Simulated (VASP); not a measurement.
Calculation: PBEsol GGA, VASP's PBE PAW potentials (set 64) (plane waves; VASP).

VASP ran on this input.

**KPOINTS**
```
Automatic
0
G
9 9 5
```

POSCAR:
```
InN
1
    1.7707735057    -3.0670697513     0.0000000000
    1.7707735057     3.0670697513    -0.0000000000
    0.0000000000    -0.0000000000     5.7127163817
In N
2 2
Direct
  0.6666670000   0.3333330000   0.4998678299
  0.3333330000   0.6666670000   0.9998678299
  0.6666670000   0.3333330000   0.8791321701
  0.3333330000   0.6666670000   0.3791321701
```

**INCAR**
```
ALGO=Normal
EDIFF=1E-6
EDIFFG=-0.02
ENCUT=520
GGA=PS
IBRION=2
ISIF=3
ISMEAR=1
LASPH=T
LCHARG=F
LMAXMIX=4
LREAL=F
LWAVE=F
NELM=100
NSW=60
PREC=Accurate
SIGMA=0.1
SYSTEM=InN
```

POTCAR, in this order: In_d N (PBE.64 set). Program: vasp_std.

Unless said otherwise, spin-orbit coupling is left out, though it shifts the bands of the heavy elements here.

Task: What does the run give for the energy per atom (σ→0), volume per atom, band gap (on the k-mesh)?

Result: 
```
Quantity                                                    Result
------------------------  ----------------------------------------
energy per atom (σ→0)                               -5.789 eV/atom
band gap (on the k-mesh)  none (metal, semimetal or under 0.01 eV)
volume per atom                                     15.48 Å^3/atom
```

OSZICAR:
```
...
DAV:   1    -0.231590884978E+02   -0.14416E-02   -0.41556E-02  1866   0.416E+00    0.276E-01
DAV:   2    -0.231578869848E+02    0.12015E-02   -0.35265E-03  1974   0.127E+00    0.926E-02
DAV:   3    -0.231576653476E+02    0.22164E-03   -0.67373E-04  2106   0.657E-01    0.356E-02
DAV:   4    -0.231576616117E+02    0.37359E-05   -0.10937E-04  2466   0.118E-01    0.201E-02
DAV:   5    -0.231576611484E+02    0.46330E-06   -0.11379E-05  2130   0.343E-02    0.164E-02
DAV:   6    -0.231576623908E+02   -0.12424E-05   -0.38495E-06  1524   0.178E-02    0.354E-03
DAV:   7    -0.231576618634E+02    0.52739E-06   -0.71142E-07   828   0.159E-02
   2 F= -.23157662E+02 E0= -.23157762E+02  d E =-.154037E-04
```

The compound is InN in the wurtzite structure. This run relaxes it. Symmetry was kept, so distortions that lower it aren't found. The start is the result of an earlier pass.
